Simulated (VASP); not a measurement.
The cell holds one Sr (fcc) (111) slab, with vacuum along c, ions free to move until forces fall under 0.03 eV/Å, no reconstruction beyond this cell, dipole correction on.

Given:

```
CELL_PARAMETERS angstrom
      4.25634     0.00000     0.00000
     -2.12817     3.68610     0.00000
      0.00000     0.00000    28.75161
ATOMIC_POSITIONS crystal
  Sr 0.00000 0.00000 0.31969
  Sr 0.66667 0.33333 0.43825
  Sr 0.33333 0.66667 0.56175
  Sr 0.00000 0.00000 0.68031
```

Method: PBE GGA, VASP's PBE PAW potentials (set 64) (plane waves; VASP). Settings: 400 eV cut-off, 8×8×1 Γ-centred mesh, first-order Methfessel-Paxton smearing of 0.10 eV, potentials Sr_sv.

```json
{
 "surface_energy": "0.34 J/m²",
 "work_function": "2.59 eV",
 "band gap (on the k-mesh)": "none (metal, semimetal or under 0.01 eV)"
}
```

The cell is a thin slab with vacuum, built from Sr (fcc): (111) face.
